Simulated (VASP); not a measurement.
# Na3BiO3 (R3m) in VASP: further runs

Na3BiO3 is run at these levels: PBEsol, r2SCAN+rVV10; tasks: single point.

All numbers are computed with VASP 6.6.1; they aren't measurements. Logs are shortened: lines on timing, memory, paths and dates and some standing lists are left out, and cuts for length are marked.

## 1. The cell of the first run

It takes space group R3m (No. 160, trigonal). Conventional cell: a = 10.258 Å, b = 10.258 Å, c = 3.708 Å, α = 90.00°, β = 90.00°, γ = 120.00°. Within 3.0 Å of Na (site symmetry m) lie 4 O at 2.28 to 2.45 Å. Bi (site symmetry 3m) has 3 O at 2.10 Å within 2.8 Å. Within 2.8 Å of O (site symmetry m) lie 1 Bi at 2.10 Å and 4 Na at 2.28 to 2.45 Å.

## 2. Single point, PBEsol

INCAR

```
ALGO = Normal ; EDIFF = 1E-6
ENCUT = 600 ; GGA = PS
GGA_COMPAT = F ; ISIF = 2
ISMEAR = -1 ; LASPH = T
LCHARG = F ; LREAL = F
LWAVE = F ; NBANDS = 36
NELM = 120 ; PREC = Accurate
SIGMA = 0.03
```

KPOINTS

```
k-points
0
Gamma
  6 6 6
```

POSCAR

```
Na3BiO3
1.0
    5.1291746565      2.9613303686      1.2359566545
   -5.1291746565      2.9613303686      1.2359566545
    0.0000000000     -5.9226607373      1.2359566545
Na Bi O
3 1 3
Direct
    0.5505581712      0.5505581712      0.0051055142
    0.5505581712      0.0051055142      0.5505581712
    0.0051055142      0.5505581712      0.5505581712
    1.1325534142      1.1325534142      1.1325534142
    0.6475973164      0.9565632164      0.9565632164
    0.9565632164      0.9565632164      0.6475973164
    0.9565632164      0.6475973164      0.9565632164
```

Potentials or basis: VASP PAW PBE potentials, release 64 (Na_pv, Bi_d, O).

On the command line:

```
cat potpaw_PBE.64/Na_pv/POTCAR potpaw_PBE.64/Bi_d/POTCAR potpaw_PBE.64/O/POTCAR > POTCAR
mpirun -np 1 vasp_std > vasp.out
```

OUTCAR:

```text
EDIFF = 1E-6
   ENCUT = 600
   GGA = PS
   ISIF = 2
   ISMEAR = -1
   LASPH = T
   LREAL = F
   NELM = 120
   PREC = Accurate

 ion  position               nearest neighbor table
   1  0.551  0.551  0.005-   6 2.28   6 2.37   4 3.13   4 3.35
   2  0.551  0.005  0.551-   7 2.28   7 2.37   4 3.13   4 3.35
   3  0.005  0.551  0.551-   5 2.28   5 2.37   4 3.13   4 3.35
   4  0.133  0.133  0.133-   5 2.10   7 2.10   6 2.10   1 3.13   2 3.13   3 3.13   1 3.35   2 3.35
                             3 3.35
   5  0.648  0.957  0.957-   4 2.10   3 2.28   3 2.37
   6  0.957  0.957  0.648-   4 2.10   1 2.28   1 2.37
   7  0.957  0.648  0.957-   4 2.10   2 2.28   2 2.37

  LATTYP: Found a trigonal (rhomboedric) cell.
 ALAT       =     6.0502478512
 COS(alpha) =    -0.4374033045

  Lattice vectors:

 A1 = (   5.1291746565,   2.9613303686,   1.2359566545)
 A2 = (  -5.1291746565,   2.9613303686,   1.2359566545)
 A3 = (   0.0000000000,  -5.9226607373,   1.2359566545)

Analysis of symmetry for initial positions (statically):
=====================================================================
 Subroutine PRICEL returns:
 Original cell was already a primitive cell.

 Routine SETGRP: Setting up the symmetry group for a
 trigonal (rhombohedral) supercell.

 Subroutine GETGRP returns: Found  6 space group operations
 (whereof  6 operations were pure point group operations)
 out of a pool of 12 trial point group operations.

The static configuration has the point symmetry C_3v.

Analysis of symmetry for dynamics (positions and initial velocities):
=====================================================================
 Subroutine PRICEL returns:
 Original cell was already a primitive cell.

 Routine SETGRP: Setting up the symmetry group for a
 trigonal (rhombohedral) supercell.

 Subroutine GETGRP returns: Found  6 space group operations
 (whereof  6 operations were pure point group operations)
 out of a pool of 12 trial point group operations.

The dynamic configuration has the point symmetry C_3v.

 Subroutine INISYM returns: Found  6 space group operations
 (whereof  6 operations are pure point group operations),
 and found     1 'primitive' translations

----------------------------------------------------------------------------------------
[... 103 lines left out ...]
   EDIFF  = 0.1E-05   stopping-criterion for ELM
   LREAL  =      F    real-space projection
   EDIFFG = 0.1E-04   stopping-criterion for IOM
   NSW    =      0    number of steps for IOM
   IBRION =     -1    ionic relax: 0-MD 1-quasi-New 2-CG
   NFREE  =      0    steps in history (QN), initial steepest desc. (CG)
   ISIF   =      2    stress and relaxation
   ISYM   =      2    0-nonsym 1-usesym 2-fastsym
   POTIM  = 0.5000    time-step for ionic-motion
   TEBEG  =    0.0;   TEEND  =   0.0 temperature during run
   PSTRESS=    0.0 pullay stress
   NELECT =      54.0000    total number of electrons
   NUPDOWN=      -1.0000    fix difference up-down
   EMIN   =  10.00;   EMAX   =-10.00  energy-range for DOS
   EFERMI =   0.00;   METHOD = LEGACY
   ISMEAR =    -1;   SIGMA  =   0.03  broadening in eV -4-tet -1-fermi 0-gaus
   EFERMI_NEDOS =   21; number of points for ismear=-14 and -15
   IALGO  =     38    algorithm
   IMIX   =      4    mixing-type and parameters
     AMIX     =   0.40;   BMIX     =  1.00
     AMIX_MAG =   1.60;   BMIX_MAG =  1.00
  volume/ion in A,a.u.               =      16.09       108.59
  Fermi-wavevector in a.u.,A,eV,Ry     =   1.281277  2.421263 22.336298  1.641672
  Thomas-Fermi vector in A             =   2.413657
   LORBIT       =      0    0 simple, 1 ext, 2 COOP (PROOUT), +10 PAW based schemes
   GGA     = PS    functional components
   LHFCALC =     F    Hartree Fock is set to
   AEXX    =    0.0000 exact exchange contribution
   IVDW    =     0    specifies the selected vdW correction
   LEPSILON=     F    determine dielectric tensor
   LRPA    =     F    only Hartree local field effects (RPA)
 non-spin polarized calculation
  energy-cutoff  :      600.00
  volume of cell :      112.64
 maximum number of plane-waves:      3782
   NGX = 25   NGY = 25   NGZ = 25

 number of electron      54.0000002 magnetization

 Free energy of the ion-electron system (eV)
  ---------------------------------------------------
  ext. energy  EPLUGINS =         0.00000000
  ---------------------------------------------------
  free energy    TOTEN  =       -33.61167964 eV

  energy without entropy =      -33.61167964  energy(sigma->0) =      -33.61167964

 E-fermi :   2.9022     XC(G=0):  -9.2836

 val. band max:        2.1224738187   @ k =  -0.3333   0.5000   0.3333
 cond. band min:       4.9798238038   @ k =   0.5000   0.5000   0.0000
 fundamental gap:      2.8573499851
 Fermi energy:         2.9021733511

 k-point     1 :       0.0000    0.0000    0.0000
  band No.  band energies     occupation
      1     -19.8735      2.00000
      2     -19.8717      2.00000
      3     -19.8717      2.00000
      4     -19.7751      2.00000
      5     -19.7751      2.00000
      6     -19.7653      2.00000
[... 925 lines left out ...]
     35      11.3076      0.00000
     36      12.8115      0.00000

 [... further k-points ...]

------------------------ aborting loop because EDIFF is reached ----------------------------------------

  FORCE on cell =-STRESS in cart. coord.  units (eV):
  Direction    XX          YY          ZZ          XY          YZ          ZX
  --------------------------------------------------------------------------------------
  -------------------------------------------------------------------------------------
  Total        0.1007878      0.1007878      0.0817816      0.0000000     -0.0000000      0.0000000
  in kB        1.4336061      1.4336061      1.1632617      0.0000000     -0.0000000      0.0000000
  external PRESSURE =       1.3434913 kB  Pullay stress =       0.0000000 kB

 VOLUME and BASIS-vectors are now :
 -----------------------------------------------------------------------------
  energy-cutoff  :      600.00
  volume of cell :      112.64
      direct lattice vectors                 reciprocal lattice vectors
     5.129174657  2.961330369  1.235956655     0.097481570  0.056281011  0.269696621
    -5.129174657  2.961330369  1.235956655    -0.097481570  0.056281011  0.269696621
     0.000000000 -5.922660737  1.235956655     0.000000000 -0.112562022  0.269696621

 POSITION                                       TOTAL-FORCE (eV/Angst)
 -----------------------------------------------------------------------------------
      0.00000      3.23053      1.36724         0.000000      0.002620     -0.005412
      2.79772     -1.61527      1.36724         0.002269     -0.001310     -0.005412
     -2.79772     -1.61527      1.36724        -0.002269     -0.001310     -0.005412
      0.00000     -0.00000      0.49149         0.000000     -0.000000      0.095985
     -1.58474     -0.91495      3.16494        -0.031973     -0.018460     -0.026583
      0.00000      1.82990      3.16494         0.000000      0.036920     -0.026583
      1.58474     -0.91495      3.16494         0.031973     -0.018460     -0.026583
 -----------------------------------------------------------------------------------
    total drift:                               -0.000000      0.000000      0.000282

  FREE ENERGIE OF THE ION-ELECTRON SYSTEM (eV)
  ---------------------------------------------------
  free  energy   TOTEN  =       -33.6116796397 eV

  energy  without entropy=      -33.6116796397  energy(sigma->0) =      -33.61167964
```

stdout:

```text
POSCAR found type information on POSCAR NaBiO
 POSCAR found :  3 types and       7 ions
 scaLAPACK will be used
 -----------------------------------------------------------------------------
|                                                                             |
|                                                                             |
|     You enforced a specific xc type in the INCAR file but a different       |
|     I HOPE YOU KNOW WHAT YOU ARE DOING!                                     |
|                                                                             |
 -----------------------------------------------------------------------------

 LDA part: xc-table for (Slater+PW92), standard interpolation
 POSCAR, INCAR and KPOINTS ok, starting setup
 FFT: planning ... GRIDC
 FFT: planning ... GRID_SOFT
 FFT: planning ... GRID
 WAVECAR not read
 entering main loop
```

Wall time 6.6 min (1 thread of Oxide Virtual Turin-like, shared host); peak memory 0.36 GiB.

Results:

| Quantity | Value |
| --- | --- |
| Free energy | -33.6117 eV |
| Pressure | 0.1 GPa |
| Largest force | 0.096 eV/Å |
| Band gap on the k mesh | 2.86 eV (least direct gap 3.54 eV) |

Forces in eV/Å, atoms in the order of the input:
```
Na   0.000  0.003 -0.005
Na   0.002 -0.001 -0.005
Na  -0.002 -0.001 -0.005
Bi   0.000  0.000  0.096
O   -0.032 -0.018 -0.027
O    0.000  0.037 -0.027
O    0.032 -0.018 -0.027
```

Caveat: the PAW data sets were made with another functional, which shifts forces and pressure a little; spin-orbit coupling is left out, which moves the levels of the heavy elements.

## 3. Single point, r2SCAN+rVV10

This run uses another cell than the first one, of 15.73 Å³/atom.

POSCAR

```
Na3BiO3
1.0
    5.0424330540      2.9112500811      1.2501415009
   -5.0424330540      2.9112500811      1.2501415009
    0.0000000000     -5.8225001622      1.2501415008
Na Bi O
3 1 3
Direct
    0.5500571777      0.5500571777      0.0049513645
    0.5500571777      0.0049513645      0.5500571777
    0.0049513645      0.5500571777      0.5500571777
    1.1303067582      1.1303067582      1.1303067582
    0.6464177006      0.9588544206      0.9588544206
    0.9588544206      0.9588544206      0.6464177006
    0.9588544206      0.6464177006      0.9588544206
```

INCAR.step1

```
ALGO = Normal
EDIFF = 1E-5
ENCUT = 660
GGA = PE
GGA_COMPAT = F
ISMEAR = -1
LASPH = T
LCHARG = F
LREAL = F
LWAVE = T
NBANDS = 36
NELM = 120
PREC = Accurate
SIGMA = 0.03
```

INCAR.step2

```
ALGO = Normal
BPARAM = 11.95
CPARAM = 0.0093
EDIFF = 1E-6
ENCUT = 660
GGA_COMPAT = F
ISIF = 2
ISMEAR = -1
ISTART = 1
IVDW_NL = 2
LASPH = T
LCHARG = F
LMIXTAU = T
LREAL = F
LUSE_VDW = T
LWAVE = F
METAGGA = R2SCAN
NBANDS = 36
NELM = 120
PREC = Accurate
SIGMA = 0.03
```

KPOINTS is that of step 2.

Potentials or basis: VASP PAW PBE potentials, release 64 (Na_pv, Bi_d, O).

On the command line:

```
cat potpaw_PBE.64/Na_pv/POTCAR potpaw_PBE.64/Bi_d/POTCAR potpaw_PBE.64/O/POTCAR > POTCAR
cp INCAR.step1 INCAR
mpirun -np 1 vasp_std > vasp.out
cp INCAR.step2 INCAR
mpirun -np 1 vasp_std > vasp.out
```

Wall time 27 min (1 thread of Oxide Virtual Turin-like, shared host); peak memory 0.87 GiB.

It converged, with:

```
Free energy            : -95.6998 eV
Pressure               : 0.1 GPa
Largest force          : 0.185 eV/Å
Band gap on the k mesh : 3.27 eV (least direct gap 4.02 eV)
```

Forces on the atoms (eV/Å):
```
Na   0.000 -0.021  0.005
Na  -0.018  0.011  0.005
Na   0.018  0.011  0.005
Bi   0.000  0.000  0.185
O   -0.094 -0.054 -0.067
O    0.000  0.108 -0.067
O    0.094 -0.054 -0.067
```

Stress tensor (GPa, compression positive):
```
 0.09  0.00  0.00
 0.00  0.09  0.00
 0.00  0.00 -0.01
```

Levels at points of the mesh, in eV from the valence-band top:
| k point | band 23 | band 24 | band 25 | band 26 | band 27 | band 28 | band 29 | band 30 | band 31 | band 32 |
| --- | --- | --- | --- | --- | --- | --- | --- | --- | --- | --- |
| (0.00, 0.00, 0.00) | -1.39 | -1.35 | -1.35 | -0.94 | -0.94 | 4.69 | 4.69 | 4.85 | 6.96 | 7.59 |
| (0.50, 0.00, 0.00) | -1.65 | -1.37 | -1.31 | -1.02 | -0.02 | 4.23 | 4.97 | 5.29 | 7.07 | 7.90 |
| (0.50, 0.50, 0.00) | -1.50 | -1.22 | -1.11 | -1.08 | -1.05 | 3.27 | 3.90 | 6.39 | 6.64 | 7.67 |
| (0.50, 0.50, 0.50) | -2.09 | -1.39 | -1.39 | -0.90 | 0.00 | 4.30 | 4.30 | 5.05 | 8.13 | 8.13 |

Caveat: the PAW data sets were made with another functional, which shifts forces and pressure a little; spin-orbit coupling is left out, which moves the levels of the heavy elements.
